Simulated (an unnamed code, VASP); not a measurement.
# InTe: VASP beside the unnamed code

One calculation is typed for both programs; each brings its own data sets. How far apart do they land? The cell is taken from a series of runs on this material, whose earlier steps may have relaxed, scaled, displaced or heated it; both programs get it as it stands.

Program: the unnamed code. Level of theory: plane waves, with VASP 6.6.1 beside it; PBE. Results are calculated unless marked as measured.

### 1. Set-up

The cell holds 4 atoms: 2 In and 2 Te. Cell: a = 4.515 Å, b = 4.515 Å, c = 34.500 Å, α = 90.0°, β = 90.0°, γ = 120.0°. Vacuum lies along c.

### 2. VASP: zone-centre phonons, PBE

Second derivatives magnify differences that forces hide, and they need a tight electronic threshold.

Lines of VASP's logs that name or quote its potential files are left out.

The input, INCAR:

```
SYSTEM = InTe
PREC = Accurate
ENCUT = 500
EDIFF = 1E-08
NELM = 120
ISMEAR = 0
SIGMA = 0.01
LREAL = .FALSE.
ALGO = Normal
GGA = PE
NBANDS = 25
LORBIT = 11
LWAVE = .FALSE.
LCHARG = .FALSE.
ISIF = 2
IBRION = 8
LASPH = .TRUE.
GGA_COMPAT = .FALSE.
EFERMI = MIDGAP
NELMDL = -8
KPAR = 2
```

The input, POSCAR:

```
InTe
1.0
    4.5147365223      0.0000000000      0.0000000000
   -2.2573682611      3.9098765197      0.0000000000
    0.0000000000      0.0000000000     34.5000080000
In Te
2 2
Direct
    0.3333333333      0.6666666667      0.3598944117
    0.3333333333      0.6666666667      0.2777865998
    0.6666666666      0.3333333334      0.3979280096
    0.6666666666      0.3333333334      0.2397530019
```

The input, KPOINTS:

```
Automatic mesh
0
Gamma
9 9 1
0 0 0
```

Potentials, in the order of the species: In_d and Te (PBE family, release 64).

On the command line:

```
> mpirun -np 2 vasp_std
```

Numbers of over 12 decimals in the logs are rounded to 6 here.

Log:

```text
[banner, memory and clock lines left out]
running    2 mpi-ranks, on    1 nodes
 distrk:  each k-point on    1 cores,    2 groups
 distr:  one band on    1 cores,    1 groups

 POSCAR found type information on POSCAR InTe
 POSCAR found :  2 types and       4 ions
 LDA part: xc-table for (Slater+PW92), standard interpolation
 POSCAR, INCAR and KPOINTS ok, starting setup
 FFT: planning ... GRIDC
 FFT: planning ... GRID_SOFT
 FFT: planning ... GRID
 WAVECAR not read
 entering main loop
       N       E                     dE             d eps       ncg     rms          rms(c)
DAV:   1     0.270250356564E+03    0.27025E+03   -0.13500E+04   704   0.106E+03
DAV:   2     0.124881023403E+02   -0.25776E+03   -0.25305E+03   713   0.267E+02
DAV:   3    -0.119817946896E+02   -0.24470E+02   -0.24375E+02   767   0.106E+02
DAV:   4    -0.129048483515E+02   -0.92305E+00   -0.92247E+00   798   0.248E+01
DAV:   5    -0.129257854660E+02   -0.20937E-01   -0.20936E-01   903   0.354E+00
DAV:   6    -0.129267306172E+02   -0.94515E-03   -0.94515E-03   927   0.630E-01
DAV:   7    -0.129267570454E+02   -0.26428E-04   -0.26428E-04   943   0.944E-02
DAV:   8    -0.129267582926E+02   -0.12473E-05   -0.12469E-05   911   0.178E-02    0.649E+00
DAV:   9    -0.127298170047E+02    0.19694E+00   -0.42480E-01   784   0.753E+00    0.426E+00
DAV:  10    -0.127229408374E+02    0.68762E-02   -0.31176E-01   812   0.371E+00    0.856E-01
DAV:  11    -0.127171189741E+02    0.58219E-02   -0.29816E-02   751   0.178E+00    0.685E-01
DAV:  12    -0.127177073455E+02   -0.58837E-03   -0.42426E-03   756   0.350E-01    0.226E-01
DAV:  13    -0.127181199242E+02   -0.41258E-03   -0.43123E-04   784   0.125E-01    0.598E-02
DAV:  14    -0.127183109913E+02   -0.19107E-03   -0.15833E-04   649   0.599E-02    0.239E-02
[...]
DAV:  23    -0.127185562680E+02   -0.15237E-05   -0.10022E-08   558   0.353E-04    0.414E-04
DAV:  24    -0.127185571510E+02   -0.88308E-06   -0.55981E-09   522   0.239E-04    0.174E-04
DAV:  25    -0.127185575880E+02   -0.43694E-06   -0.37040E-09   520   0.300E-04    0.664E-05
DAV:  26    -0.127185577980E+02   -0.20998E-06    0.39140E-09   483   0.126E-04    0.326E-05
DAV:  27    -0.127185579861E+02   -0.18818E-06    0.28762E-09   461   0.105E-04    0.377E-05
DAV:  28    -0.127185580362E+02   -0.50060E-07    0.47175E-09   523   0.104E-04    0.471E-05
DAV:  29    -0.127185580526E+02   -0.16375E-07    0.50720E-09   494   0.545E-05    0.211E-05
DAV:  30    -0.127185580583E+02   -0.57171E-08    0.51467E-09   416   0.281E-05
   1 F= -.12718558E+02 E0= -.12718558E+02  d E =0.000000E+00
 Linear response reoptimize wavefunctions to high precision
DAV:   1    -0.127185580603E+02   -0.20154E-08    0.51456E-09   454   0.181E-05
DAV:   2    -0.127185580604E+02   -0.80036E-10    0.51525E-09   341   0.102E-05
DAV:   3    -0.127185580603E+02    0.10914E-09    0.51449E-09   319   0.758E-06
 Linear response DOF=           4
 Linear response progress:
  Degree of freedom:   1/  4
       N       E                     dE             d eps       ncg     rms          rms(c)
RMM:   1    -0.232966445065E+00   -0.23297E+00   -0.14178E-01  2969   0.405E+00
RMM:   2    -0.235292792130E+00   -0.23263E-02   -0.14468E-02  3376   0.859E-01    0.935E-02
RMM:   3    -0.235291111818E+00    0.16803E-05   -0.17507E-03  3724   0.278E-01    0.425E-02
RMM:   4    -0.235130749812E+00    0.16036E-03   -0.12944E-04  3837   0.955E-02    0.267E-02
RMM:   5    -0.235089918617E+00    0.40831E-04   -0.32574E-05  3711   0.354E-02    0.583E-03
RMM:   6    -0.235071975074E+00    0.17944E-04    0.82013E-07  3922   0.142E-02    0.170E-03
RMM:   7    -0.235071363300E+00    0.61177E-06   -0.62130E-07  3986   0.518E-03    0.579E-04
RMM:   8    -0.235069794454E+00    0.15688E-05    0.12225E-06  4095   0.232E-03    0.271E-04
RMM:   9    -0.235069594532E+00    0.19992E-06   -0.80836E-08  4343   0.100E-03    0.187E-04
RMM:  10    -0.235069666886E+00   -0.72354E-07    0.16458E-07  4169   0.508E-04    0.443E-05
RMM:  11    -0.235069886260E+00   -0.21937E-06    0.94413E-08  4181   0.280E-04    0.650E-05
RMM:  12    -0.235069844757E+00    0.41503E-07   -0.43374E-08  4208   0.154E-04    0.184E-04
RMM:  13    -0.235069934321E+00   -0.89564E-07    0.20040E-08  3980   0.937E-05    0.781E-05
RMM:  14    -0.235069930004E+00    0.43171E-08   -0.14500E-08  4280   0.549E-05    0.680E-05
 first order change of Fermi-energy   0.15124E-05
 force on displaced ion       1 direction 1 :  -3.547   0.000   0.000
 Linear response progress:
  Degree of freedom:   2/  4
       N       E                     dE             d eps       ncg     rms          rms(c)
RMM:   1    -0.246728409113E+00   -0.24673E+00   -0.13526E-01   855   0.417E+00
RMM:   2    -0.249443062432E+00   -0.27147E-02   -0.21403E-02   948   0.100E+00    0.119E-01
RMM:   3    -0.249270237168E+00    0.17283E-03   -0.26233E-03  1104   0.363E-01    0.532E-02
RMM:   4    -0.249027379384E+00    0.24286E-03   -0.27511E-04  1091   0.110E-01    0.350E-02
RMM:   5    -0.248881293046E+00    0.14609E-03   -0.37710E-05  1065   0.459E-02    0.114E-02
RMM:   6    -0.248849916632E+00    0.31376E-04   -0.10454E-05  1126   0.204E-02    0.470E-03
RMM:   7    -0.248860032820E+00   -0.10116E-04   -0.22805E-07  1105   0.821E-03    0.349E-03
RMM:   8    -0.248868009508E+00   -0.79767E-05   -0.19326E-07  1172   0.329E-03    0.286E-03
RMM:   9    -0.248868152914E+00   -0.14341E-06    0.12746E-06  1072   0.163E-03    0.105E-03
RMM:  10    -0.248869811767E+00   -0.16589E-05    0.40745E-07   999   0.982E-04    0.581E-04
RMM:  11    -0.248868947401E+00    0.86437E-06   -0.15748E-07  1228   0.503E-04    0.428E-04
RMM:  12    -0.248868317170E+00    0.63023E-06    0.24839E-07  1060   0.370E-04    0.193E-04
RMM:  13    -0.248868945491E+00   -0.62832E-06   -0.22046E-07  1067   0.166E-04    0.122E-04
RMM:  14    -0.248869506292E+00   -0.56080E-06    0.90365E-08  1102   0.253E-04    0.135E-04
RMM:  15    -0.248869404579E+00    0.10171E-06   -0.72504E-08  1036   0.105E-04    0.161E-04
RMM:  16    -0.248869282415E+00    0.12216E-06    0.85117E-09  1187   0.692E-05    0.583E-05
RMM:  17    -0.248869225924E+00    0.56491E-07    0.16023E-08  1177   0.462E-05    0.261E-05
RMM:  18    -0.248869265893E+00   -0.39969E-07    0.89376E-09  1203   0.272E-05    0.219E-05
RMM:  19    -0.248869312887E+00   -0.46993E-07    0.33512E-09  1160   0.226E-05    0.195E-05
RMM:  20    -0.248869302149E+00    0.10738E-07    0.69631E-09  1159   0.136E-05    0.650E-06
RMM:  21    -0.248869278754E+00    0.23394E-07   -0.42725E-09  1092   0.811E-06    0.351E-06
RMM:  22    -0.248869280320E+00   -0.15654E-08    0.49461E-09  1043   0.603E-06    0.142E-06
 first order change of Fermi-energy   0.16624E+00
 force on displaced ion       1 direction 3 :  -0.000  -0.000  -8.760
 Linear response progress:
  Degree of freedom:   3/  4
       N       E                     dE             d eps       ncg     rms          rms(c)
RMM:   1    -0.480034157565E-01   -0.48003E-01    0.60532E-02  3941   0.992E-01
RMM:   2    -0.462725095729E-01    0.17309E-02    0.59297E-04  3400   0.391E-01    0.902E-02
RMM:   3    -0.468499281721E-01   -0.57742E-03   -0.11516E-03  3860   0.143E-01    0.427E-02
RMM:   4    -0.469554117639E-01   -0.10548E-03   -0.10154E-04  3841   0.553E-02    0.279E-02
RMM:   5    -0.470175059765E-01   -0.62094E-04   -0.13746E-05  3782   0.221E-02    0.674E-03
RMM:   6    -0.470194269624E-01   -0.19210E-05   -0.95542E-07  3876   0.743E-03    0.325E-03
RMM:   7    -0.470154320778E-01    0.39949E-05   -0.25112E-08  3624   0.322E-03    0.642E-04
RMM:   8    -0.470175800228E-01   -0.21479E-05   -0.51126E-07  3941   0.113E-03    0.526E-04
RMM:   9    -0.470178643304E-01   -0.28431E-06    0.10616E-07  4239   0.411E-04    0.532E-04
RMM:  10    -0.470178922295E-01   -0.27899E-07    0.36791E-07  3318   0.241E-04    0.119E-04
RMM:  11    -0.470180638395E-01   -0.17161E-06   -0.42625E-08  4115   0.892E-05    0.448E-05
RMM:  12    -0.470180628536E-01    0.98587E-09   -0.46664E-08  4219   0.343E-05    0.326E-05
 first order change of Fermi-energy  -0.37570E-05
 force on displaced ion       3 direction 1 :  -3.762  -0.001  -0.000
 Linear response progress:
  Degree of freedom:   4/  4
       N       E                     dE             d eps       ncg     rms          rms(c)
RMM:   1    -0.697732664233E-01   -0.69773E-01    0.65154E-02  1142   0.958E-01
RMM:   2    -0.688289530464E-01    0.94431E-03   -0.30653E-04   939   0.358E-01    0.875E-02
RMM:   3    -0.688892921056E-01   -0.60339E-04   -0.45030E-04  1116   0.157E-01    0.450E-02
RMM:   4    -0.688991423758E-01   -0.98503E-05   -0.62871E-05  1133   0.476E-02    0.362E-02
RMM:   5    -0.688557313060E-01    0.43411E-04   -0.32419E-05  1104   0.261E-02    0.941E-03
RMM:   6    -0.688436283592E-01    0.12103E-04   -0.84697E-06  1127   0.987E-03    0.674E-03
RMM:   7    -0.688405735176E-01    0.30548E-05   -0.13479E-06  1072   0.484E-03    0.361E-03
RMM:   8    -0.688385014452E-01    0.20721E-05    0.63729E-08  1030   0.288E-03    0.184E-03
RMM:   9    -0.688401722903E-01   -0.16708E-05   -0.75635E-07  1109   0.132E-03    0.986E-04
RMM:  10    -0.688401530554E-01    0.19235E-07   -0.49745E-07  1064   0.791E-04    0.399E-04
RMM:  11    -0.688404451911E-01   -0.29214E-06    0.24574E-07  1138   0.357E-04    0.384E-04
RMM:  12    -0.688422718480E-01   -0.18267E-05   -0.26545E-07  1000   0.538E-04    0.389E-04
RMM:  13    -0.688424011000E-01   -0.12925E-06    0.40718E-08  1148   0.153E-04    0.339E-04
 first order change of Fermi-energy  -0.14459E+00
 force on displaced ion       3 direction 3 :   0.000   0.000  -4.446
 Linear response finished
```

Hardware: 2 MPI ranks of Intel Xeon Platinum 8259CL at 2.50GHz (Skylake/Cascade Lake), shared host.

From OUTCAR (step 2):

```text
ion  position               nearest neighbor table
   1  0.333  0.667  0.360-   2 2.83   3 2.92   3 2.92   3 2.92
   2  0.333  0.667  0.278-   1 2.83   4 2.92   4 2.92   4 2.92
   3  0.667  0.333  0.398-   1 2.92   1 2.92   1 2.92
   4  0.667  0.333  0.240-   2 2.92   2 2.92   2 2.92

  LATTYP: Found a hexagonal cell.
 ALAT       =     4.5147365223
 C/A-ratio  =     7.6416437215

 Subroutine GETGRP returns: Found 12 space group operations
 (whereof  6 operations were pure point group operations)

The static configuration has the point symmetry C_3v.
 The point group associated with its full space group is D_3h.

 Found     12 irreducible k-points:

   k-points           NKPTS =     12   k-points in BZ     NKDIM =     12   number of bands    NBANDS=     25

   dimension x,y,z NGX =    36 NGY =   36 NGZ =  252
   dimension x,y,z NGXF=    72 NGYF=   72 NGZF=  504

   ENCUT  =  500.0 eV  36.75 Ry    6.06 a.u.   8.23  8.23 62.90*2*pi/ulx,y,z

   NELECT =      38.0000    total number of electrons

 k-points in reciprocal lattice and weights: Automatic mesh
   0.00000000  0.00000000  0.00000000       0.012
   0.11111111  0.00000000  0.00000000       0.074
   0.22222222  0.00000000  0.00000000       0.074
   0.33333333  0.00000000  0.00000000       0.074
   0.44444444  0.00000000  0.00000000       0.074
   0.11111111  0.11111111  0.00000000       0.074
   0.22222222  0.11111111  0.00000000       0.148
   0.33333333  0.11111111  0.00000000       0.148
   0.44444444  0.11111111  0.00000000       0.074
   0.22222222  0.22222222  0.00000000       0.074
   0.33333333  0.22222222  0.00000000       0.148
   0.33333333  0.33333333  0.00000000       0.025

 average (electrostatic) potential at core
       1-104.0035       2-104.0035       3 -96.8355       4 -96.8355

  Total       -1.4813807     -1.4813807      0.0099211     -0.0000000      0.0000000      0.0000000
  in kB       -3.8972891     -3.8972891      0.0261010     -0.0000000      0.0000000      0.0000000
  external PRESSURE =      -2.5894924 kB  Pullay stress =       0.0000000 kB

  energy-cutoff  :      500.00
  volume of cell :      609.00
      direct lattice vectors                 reciprocal lattice vectors
     4.514736522  0.000000000  0.000000000     0.221496868  0.127881276  0.000000000
    -2.257368261  3.909876520  0.000000000     0.000000000  0.255762553  0.000000000
     0.000000000  0.000000000 34.500008000     0.000000000  0.000000000  0.028985501

 POSITION                                       TOTAL-FORCE (eV/Angst)
 -----------------------------------------------------------------------------------
     -0.00000      2.60658     12.41636         0.000000     -0.000000     -0.009256
     -0.00000      2.60658      9.58364         0.000000     -0.000000      0.009256
      2.25737      1.30329     13.72852        -0.000000      0.000000      0.010825
      2.25737      1.30329      8.27148        -0.000000     -0.000000     -0.010825
 -----------------------------------------------------------------------------------
    total drift:                                0.000000     -0.000000      0.000037

 Eigenvectors and eigenvalues of the dynamical matrix
 ----------------------------------------------------

   1 f  =    5.564003 THz    34.959659 2PiTHz  185.595147 cm-1    23.010855 meV
             X         Y         Z           dx          dy          dz
     -0.000000  2.606584 12.416360     0.000000    0.000000   -0.661081
     -0.000000  2.606584  9.583640     0.000000    0.000000    0.661081
      2.257368  1.303292 13.728520    -0.000000   -0.000000    0.250943
      2.257368  1.303292  8.271480    -0.000000   -0.000000   -0.250943

   2 f  =    4.259227 THz    26.761515 2PiTHz  142.072533 cm-1    17.614741 meV
             X         Y         Z           dx          dy          dz
     -0.000000  2.606584 12.416360     0.000000   -0.000000   -0.513688
     -0.000000  2.606584  9.583640     0.000000   -0.000000   -0.513688
      2.257368  1.303292 13.728520    -0.000000    0.000000    0.485927
      2.257368  1.303292  8.271480    -0.000000    0.000000    0.485927

   3 f  =    3.861023 THz    24.259522 2PiTHz  128.789858 cm-1    15.967900 meV
             X         Y         Z           dx          dy          dz
     -0.000000  2.606584 12.416360     0.380049    0.342516    0.000000
     -0.000000  2.606584  9.583640     0.380049    0.342516    0.000000
      2.257368  1.303292 13.728520    -0.362581   -0.326773   -0.000000
      2.257368  1.303292  8.271480    -0.362581   -0.326773   -0.000000

   4 f  =    3.861023 THz    24.259522 2PiTHz  128.789858 cm-1    15.967900 meV
             X         Y         Z           dx          dy          dz
     -0.000000  2.606584 12.416360    -0.342516    0.380049   -0.000000
     -0.000000  2.606584  9.583640    -0.342516    0.380049   -0.000000
      2.257368  1.303292 13.728520     0.326773   -0.362581    0.000000
      2.257368  1.303292  8.271480     0.326773   -0.362581    0.000000

   5 f  =    3.718400 THz    23.363396 2PiTHz  124.032470 cm-1    15.378059 meV
             X         Y         Z           dx          dy          dz
     -0.000000  2.606584 12.416360     0.371198    0.334538   -0.000000
     -0.000000  2.606584  9.583640    -0.371198   -0.334538   -0.000000
      2.257368  1.303292 13.728520    -0.371638   -0.334935    0.000000
      2.257368  1.303292  8.271480     0.371638    0.334935    0.000000

   6 f  =    3.718400 THz    23.363396 2PiTHz  124.032470 cm-1    15.378059 meV
             X         Y         Z           dx          dy          dz
     -0.000000  2.606584 12.416360     0.334538   -0.371198   -0.000000
     -0.000000  2.606584  9.583640    -0.334538    0.371198   -0.000000
      2.257368  1.303292 13.728520    -0.334935    0.371638    0.000000
      2.257368  1.303292  8.271480     0.334935   -0.371638    0.000000

   7 f  =    2.285079 THz    14.357573 2PiTHz   76.222023 cm-1     9.450322 meV
             X         Y         Z           dx          dy          dz
     -0.000000  2.606584 12.416360    -0.000000   -0.000000    0.250943
     -0.000000  2.606584  9.583640     0.000000    0.000000   -0.250943
      2.257368  1.303292 13.728520    -0.000000   -0.000000    0.661081
      2.257368  1.303292  8.271480     0.000000    0.000000   -0.661081

   8 f  =    0.881491 THz     5.538570 2PiTHz   29.403365 cm-1     3.645551 meV
             X         Y         Z           dx          dy          dz
     -0.000000  2.606584 12.416360     0.371642    0.334930   -0.000000
     -0.000000  2.606584  9.583640    -0.371642   -0.334930   -0.000000
      2.257368  1.303292 13.728520     0.371202    0.334533   -0.000000
      2.257368  1.303292  8.271480    -0.371202   -0.334533   -0.000000

   9 f  =    0.881491 THz     5.538570 2PiTHz   29.403365 cm-1     3.645551 meV
             X         Y         Z           dx          dy          dz
     -0.000000  2.606584 12.416360    -0.334930    0.371642    0.000000
     -0.000000  2.606584  9.583640     0.334930   -0.371642    0.000000
      2.257368  1.303292 13.728520    -0.334533    0.371202    0.000000
      2.257368  1.303292  8.271480     0.334533   -0.371202    0.000000

  10 f/i=    0.005931 THz     0.037267 2PiTHz    0.197845 cm-1     0.024530 meV
             X         Y         Z           dx          dy          dz
     -0.000000  2.606584 12.416360     0.000000   -0.000000    0.485927
     -0.000000  2.606584  9.583640     0.000000   -0.000000    0.485927
      2.257368  1.303292 13.728520     0.000000   -0.000000    0.513688
      2.257368  1.303292  8.271480     0.000000   -0.000000    0.513688

  11 f/i=    0.011018 THz     0.069226 2PiTHz    0.367508 cm-1     0.045565 meV
             X         Y         Z           dx          dy          dz
     -0.000000  2.606584 12.416360     0.390927   -0.292269   -0.000000
     -0.000000  2.606584  9.583640     0.390927   -0.292269   -0.000000
      2.257368  1.303292 13.728520     0.409761   -0.306350   -0.000000
      2.257368  1.303292  8.271480     0.409761   -0.306350   -0.000000

  12 f/i=    0.011018 THz     0.069226 2PiTHz    0.367508 cm-1     0.045565 meV
             X         Y         Z           dx          dy          dz
     -0.000000  2.606584 12.416360    -0.292269   -0.390927    0.000000
     -0.000000  2.606584  9.583640    -0.292269   -0.390927    0.000000
      2.257368  1.303292 13.728520    -0.306350   -0.409761    0.000000
      2.257368  1.303292  8.271480    -0.306350   -0.409761    0.000000

 ELASTIC MODULI CONTR FROM IONIC RELAXATION (kBar)
 Direction    XX          YY          ZZ          XY          YZ          ZX
 --------------------------------------------------------------------------------
 XX         -46.0800    -23.2537    -30.8823     -0.0000      0.0000      0.0000
 YY         -23.2537    -46.0800    -30.8823     -0.0000     -0.0000     -0.0000
 ZZ         -30.8823    -30.8823   -133.5665     -0.0000     -0.0000      0.0000
 XY          -0.0000     -0.0000     -0.0000    -11.4131     -0.0000     -0.0000
 YZ           0.0000     -0.0000     -0.0000     -0.0000    -35.7865     -0.0000
 ZX           0.0000      0.0000      0.0000     -0.0000     -0.0000    -71.3494
 --------------------------------------------------------------------------------
```

[end of part 1 of 2]

[Lines on the potential files, build, host, timing and source positions are cut from VASP's logs without a mark.]

[Logs are printed without paths, hosts, clocks, repeated set-up lines and the standing remarks that a program may print on its own settings, such as how far it seeks lower states.]

[Hosts, paths, dates, database ids (printed as entryN), source tags and the programs' standing remarks are cut or masked in the printed files.]

[VASP runs that did not converge can be left out without a line of their own.]
